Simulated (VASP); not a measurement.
Calculation: PW91 GGA, VASP's PBE PAW potentials (set 64) (plane waves; VASP).

VASP ran on this input.

### POSCAR
```
Cu3Au
1
    3.7859875117     0.0000000000     0.0000000000
    0.0000000000     3.7859875117     0.0000000000
    0.0000000000     0.0000000000     3.7859875117
Cu Au
3 1
Direct
  0.0000000000   0.5000000000   0.5000000000
  0.5000000000   0.0000000000   0.5000000000
  0.5000000000   0.5000000000   0.0000000000
  0.0000000000   0.0000000000   0.0000000000
```

### KPOINTS
```
k-points along high-symmetry lines
15
Line-mode
Reciprocal
  0.000000   0.000000   0.000000 ! GAMMA
  0.000000   0.500000   0.000000 ! X

  0.000000   0.500000   0.000000 ! X
  0.500000   0.500000   0.000000 ! M

  0.500000   0.500000   0.000000 ! M
  0.000000   0.000000   0.000000 ! GAMMA

  0.000000   0.000000   0.000000 ! GAMMA
  0.500000   0.500000   0.500000 ! R

  0.500000   0.500000   0.500000 ! R
  0.000000   0.500000   0.000000 ! X

  0.500000   0.500000   0.500000 ! R
  0.500000   0.500000   0.000000 ! M
```

### INCAR
```
SYSTEM=Cu3Au
PREC=Accurate; ENCUT=520; LREAL=.FALSE.
LASPH=.TRUE.; ICHARG=11
EDIFF=1E-7; NELM=100; ALGO=Normal
LMAXMIX=6
ISMEAR=0; SIGMA=0.05
GGA=91
LWAVE=.FALSE.; LCHARG=.FALSE.; LORBIT=11
```

POTCAR, in this order: Cu Au (PBE.64 set). Program: vasp_std. Read from the step before: CHGCAR.

Problem. What will the output report for the number of irreducible k-points (NKPTS), largest plane-wave count, number of space-group operations, FFT grid (NGX, NGY, NGZ)?

Solution. 
* **number of irreducible k-points (NKPTS)**: 90
* **largest plane-wave count**: 1492
* **number of space-group operations**: 48
* **FFT grid (NGX, NGY, NGZ)**: 28 × 28 × 28

The compound is Cu3Au in the L1_2 structure. It was relaxed first.
